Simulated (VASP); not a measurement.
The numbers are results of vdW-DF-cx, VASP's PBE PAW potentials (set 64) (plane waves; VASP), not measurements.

A VASP calculation is set up with these files.

INCAR:
```
SYSTEM = PtS2
PREC = Accurate
ENCUT = 520
EDIFF = 1E-6
NELM = 100
ALGO = Normal
LREAL = .FALSE.
LASPH = .TRUE.
ISMEAR = 0
SIGMA = 0.05
GGA = CX
LUSE_VDW = .TRUE.
AGGAC = 0.0
LMAXMIX = 6
LWAVE = .FALSE.
LCHARG = .FALSE.
IBRION = 2
ISIF = 3
NSW = 60
EDIFFG = -0.02
```

### KPOINTS
```
Automatic mesh
0
G
 7 7 4
0 0 0
```

### POSCAR
```
PtS2
1
    1.7826102402    -3.0875715781    -0.0000000000
    1.7826102402     3.0875715781     0.0000000000
   -0.0000000000     0.0000000000     4.8186444335
Pt S
1 2
Direct
  0.0000000000   0.0000000000   0.0000000000
  0.3333330000   0.6666670000   0.2483778034
  0.6666670000   0.3333330000   0.7516221966
```

POTCAR, in this order: Pt S (PBE.64 set). Program: vasp_std.

What VASP printed:

**OSZICAR**
```
...
DAV:  11    -0.105172459691E+02   -0.26939E-04   -0.48953E-05  1064   0.632E-02    0.415E-02
DAV:  12    -0.105172470863E+02   -0.11172E-05   -0.68061E-06  1008   0.266E-02    0.121E-02
DAV:  13    -0.105172478917E+02   -0.80542E-06   -0.15549E-06   793   0.101E-02
   1 F= -.10517248E+02 E0= -.10517248E+02  d E =-.105172E+02
       N       E                     dE             d eps       ncg     rms          rms(c)
DAV:   1    -0.106567036507E+02   -0.13946E+00   -0.35419E+00   910   0.169E+01    0.277E+00
DAV:   2    -0.105366889099E+02    0.12001E+00   -0.63552E-01   882   0.904E+00    0.217E+00
DAV:   3    -0.105126508497E+02    0.24038E-01   -0.51414E-02   882   0.264E+00    0.999E-01
DAV:   4    -0.105070199932E+02    0.56309E-02   -0.38546E-02   896   0.115E+00    0.345E-01
DAV:   5    -0.105068101014E+02    0.20989E-03   -0.20191E-03   938   0.425E-01    0.243E-01
DAV:   6    -0.105068103203E+02   -0.21884E-06   -0.42680E-04  1008   0.197E-01    0.400E-02
DAV:   7    -0.105068105753E+02   -0.25501E-06   -0.26256E-05  1078   0.602E-02    0.163E-02
DAV:   8    -0.105068098066E+02    0.76867E-06   -0.33086E-06   932   0.180E-02
   2 F= -.10506810E+02 E0= -.10506796E+02  d E =0.104381E-01
       N       E                     dE             d eps       ncg     rms          rms(c)
DAV:   1    -0.105815996217E+02   -0.74789E-01   -0.14105E+00   896   0.107E+01    0.186E+00
DAV:   2    -0.105334269414E+02    0.48173E-01   -0.23894E-01   882   0.540E+00    0.120E+00
DAV:   3    -0.105251348711E+02    0.82921E-02   -0.18191E-02   903   0.155E+00    0.489E-01
DAV:   4    -0.105231443055E+02    0.19906E-02   -0.12274E-02   903   0.673E-01    0.207E-01
DAV:   5    -0.105231085008E+02    0.35805E-04   -0.45254E-04  1001   0.205E-01    0.142E-01
DAV:   6    -0.105231349396E+02   -0.26439E-04   -0.96295E-05   994   0.833E-02    0.264E-02
DAV:   7    -0.105231373487E+02   -0.24090E-05   -0.11233E-05  1106   0.386E-02    0.101E-02
DAV:   8    -0.105231367390E+02    0.60970E-06   -0.11747E-06   525   0.120E-02
   3 F= -.10523137E+02 E0= -.10523136E+02  d E =-.588885E-02
       N       E                     dE             d eps       ncg     rms          rms(c)
DAV:   1    -0.105244485659E+02   -0.13112E-02   -0.48976E-02   840   0.162E+00    0.176E-01
DAV:   2    -0.105240387581E+02    0.40981E-03   -0.33296E-03  1036   0.527E-01    0.115E-01
DAV:   3    -0.105239659944E+02    0.72764E-04   -0.16876E-04   966   0.110E-01    0.487E-02
DAV:   4    -0.105239416149E+02    0.24379E-04   -0.12274E-04   938   0.823E-02    0.238E-02
DAV:   5    -0.105239422994E+02   -0.68449E-06   -0.31399E-06   977   0.156E-02
   4 F= -.10523942E+02 E0= -.10523941E+02  d E =-.805560E-03
       N       E                     dE             d eps       ncg     rms          rms(c)
DAV:   1    -0.105255211514E+02   -0.15795E-02   -0.11043E-01   840   0.243E+00    0.264E-01
DAV:   2    -0.105245949729E+02    0.92618E-03   -0.74676E-03  1036   0.787E-01    0.173E-01
DAV:   3    -0.105244316821E+02    0.16329E-03   -0.37978E-04   973   0.165E-01    0.730E-02
DAV:   4    -0.105243771683E+02    0.54514E-04   -0.27581E-04   938   0.124E-01    0.357E-02
DAV:   5    -0.105243783549E+02   -0.11866E-05   -0.72148E-06  1036   0.236E-02    0.222E-02
DAV:   6    -0.105243806755E+02   -0.23207E-05   -0.22126E-06   700   0.111E-02    0.120E-03
DAV:   7    -0.105243806513E+02    0.24190E-07   -0.22844E-07   448   0.377E-03
   5 F= -.10524381E+02 E0= -.10524378E+02  d E =-.124391E-02
       N       E                     dE             d eps       ncg     rms          rms(c)
DAV:   1    -0.105255797148E+02   -0.11990E-02   -0.43788E-02   840   0.157E+00    0.219E-01
DAV:   2    -0.105248313613E+02    0.74835E-03   -0.43655E-03   910   0.720E-01    0.130E-01
DAV:   3    -0.105247016165E+02    0.12974E-03   -0.24538E-04   952   0.178E-01    0.526E-02
DAV:   4    -0.105246659339E+02    0.35683E-04   -0.27817E-04   896   0.101E-01    0.242E-02
DAV:   5    -0.105246651841E+02    0.74983E-06   -0.15728E-05   945   0.305E-02    0.156E-02
DAV:   6    -0.105246656892E+02   -0.50510E-06   -0.15396E-06   609   0.136E-02
   6 F= -.10524666E+02 E0= -.10524662E+02  d E =-.285038E-03
       N       E                     dE             d eps       ncg     rms          rms(c)
DAV:   1    -0.105335594518E+02   -0.88943E-02   -0.39649E-01   840   0.472E+00    0.652E-01
DAV:   2    -0.105267945867E+02    0.67649E-02   -0.39490E-02   910   0.216E+00    0.392E-01
DAV:   3    -0.105256221105E+02    0.11725E-02   -0.22407E-03   959   0.536E-01    0.157E-01
DAV:   4    -0.105253016253E+02    0.32049E-03   -0.24489E-03   896   0.301E-01    0.730E-02
DAV:   5    -0.105252932984E+02    0.83269E-05   -0.13533E-04   966   0.891E-02    0.464E-02
DAV:   6    -0.105252959342E+02   -0.26358E-05   -0.14400E-05  1043   0.395E-02    0.264E-02
DAV:   7    -0.105252987739E+02   -0.28398E-05   -0.84054E-06  1001   0.249E-02    0.892E-03
DAV:   8    -0.105252988218E+02   -0.47932E-07   -0.81633E-07   462   0.909E-03
   7 F= -.10525299E+02 E0= -.10525279E+02  d E =-.918171E-03
       N       E                     dE             d eps       ncg     rms          rms(c)
DAV:   1    -0.105589069341E+02   -0.33608E-01   -0.16061E+00   840   0.952E+00    0.130E+00
DAV:   2    -0.105316983118E+02    0.27209E-01   -0.16017E-01   903   0.432E+00    0.806E-01
DAV:   3    -0.105268064860E+02    0.48918E-02   -0.96259E-03   959   0.111E+00    0.305E-01
DAV:   4    -0.105254927853E+02    0.13137E-02   -0.93550E-03   896   0.602E-01    0.149E-01
DAV:   5    -0.105254830312E+02    0.97541E-05   -0.46815E-04   966   0.162E-01    0.901E-02
DAV:   6    -0.105254901837E+02   -0.71525E-05   -0.53989E-05  1036   0.733E-02    0.482E-02
DAV:   7    -0.105254992878E+02   -0.91041E-05   -0.22009E-05  1001   0.407E-02    0.134E-02
DAV:   8    -0.105254994452E+02   -0.15742E-06   -0.21935E-06   680   0.152E-02
   8 F= -.10525499E+02 E0= -.10525316E+02  d E =-.111879E-02
       N       E                     dE             d eps       ncg     rms          rms(c)
DAV:   1    -0.105256173858E+02   -0.11810E-03   -0.53512E-03   847   0.496E-01    0.583E-02
DAV:   2    -0.105255890700E+02    0.28316E-04   -0.28248E-04   896   0.156E-01    0.284E-02
DAV:   3    -0.105255812677E+02    0.78022E-05   -0.18305E-05  1071   0.416E-02    0.125E-02
DAV:   4    -0.105255788244E+02    0.24433E-05   -0.11519E-05   896   0.234E-02    0.689E-03
DAV:   5    -0.105255789351E+02   -0.11069E-06   -0.99160E-07   479   0.758E-03
   9 F= -.10525579E+02 E0= -.10525376E+02  d E =-.794899E-04
       N       E                     dE             d eps       ncg     rms          rms(c)
DAV:   1    -0.105260759295E+02   -0.49711E-03   -0.48455E-02   847   0.149E+00    0.180E-01
DAV:   2    -0.105258348843E+02    0.24105E-03   -0.25400E-03   896   0.463E-01    0.819E-02
DAV:   3    -0.105257654885E+02    0.69396E-04   -0.16562E-04  1071   0.125E-01    0.359E-02
DAV:   4    -0.105257443724E+02    0.21116E-04   -0.99142E-05   896   0.694E-02    0.199E-02
DAV:   5    -0.105257448090E+02   -0.43659E-06   -0.93696E-06   987   0.227E-02
  10 F= -.10525745E+02 E0= -.10525489E+02  d E =-.245364E-03
       N       E                     dE             d eps       ncg     rms          rms(c)
DAV:   1    -0.105270739407E+02   -0.13296E-02   -0.19375E-01   847   0.299E+00    0.357E-01
DAV:   2    -0.105261170302E+02    0.95691E-03   -0.10166E-02   896   0.925E-01    0.162E-01
DAV:   3    -0.105258415984E+02    0.27543E-03   -0.65920E-04  1064   0.248E-01    0.714E-02
DAV:   4    -0.105257595537E+02    0.82045E-04   -0.38730E-04   903   0.137E-01    0.391E-02
DAV:   5    -0.105257609339E+02   -0.13802E-05   -0.36642E-05   973   0.447E-02    0.171E-02
DAV:   6    -0.105257614171E+02   -0.48318E-06   -0.35570E-06   931   0.140E-02
  11 F= -.10525761E+02 E0= -.10525453E+02  d E =-.261972E-03
```

### OUTCAR
```
------------------------ aborting loop because EDIFF is reached ----------------------------------------
  FORCE on cell =-STRESS in cart. coord.  units (eV):
  Direction    XX          YY          ZZ          XY          YZ          ZX
  --------------------------------------------------------------------------------------
  Total       -0.0426089     -0.0426089      0.0045088      0.0000000      0.0000000      0.0000000
  in kB       -1.3056156     -1.3056157      0.1381580      0.0000000      0.0000000      0.0000000
  external PRESSURE =      -0.8243578 kB  Pullay stress =       0.0000000 kB
  volume of cell :       52.29
      direct lattice vectors                 reciprocal lattice vectors
     1.791501895 -3.102972376 -0.000000000     0.279095435 -0.161135821  0.000000000
     1.791501895  3.102972376  0.000000000     0.279095435  0.161135821  0.000000000
    -0.000000000  0.000000000  4.702946902     0.000000000 -0.000000000  0.212632637
 POSITION                                       TOTAL-FORCE (eV/Angst)
 -----------------------------------------------------------------------------------
     -0.00000      0.00000      4.70295        -0.000000      0.000000      0.000000
      1.79150      1.03433      1.20977         0.000000     -0.000000     -0.005295
      1.79150     -1.03433      3.49318        -0.000000      0.000000      0.005295
 -----------------------------------------------------------------------------------
    total drift:                                0.000000      0.000000      0.000000
  FREE ENERGIE OF THE ION-ELECTRON SYSTEM (eV)
  ---------------------------------------------------
  free  energy   TOTEN  =       -10.5257614171 eV

  energy  without entropy=      -10.5251442138  energy(sigma->0) =      -10.52545282

 reached required accuracy - stopping structural energy minimisation
```
(Selected blocks of OUTCAR.)

File CONTCAR:
```
PtS2
   1.00000000000000
     1.7915018946583592   -3.1029723764514587   -0.0000000000000000
     1.7915018946583592    3.1029723764514587    0.0000000000000000
    -0.0000000000000002    0.0000000000000000    4.7029469017578673
  Pt              S
     1     2
Direct
     0.0000000000000000    0.0000000000000000    1.0000000000000000
     0.3333330000000032    0.6666669999999968    0.2572368901031247
     0.6666669999999968    0.3333330000000032    0.7427631098968754
```

The compound is PtS2 in the 1T layered structure. This run relaxes it. Symmetry was kept, so distortions that lower it aren't found. The k-mesh is coarse (spacing up to 0.33 per Å, 2π included), so the numbers may not be converged in it. The start is the result of an earlier pass.
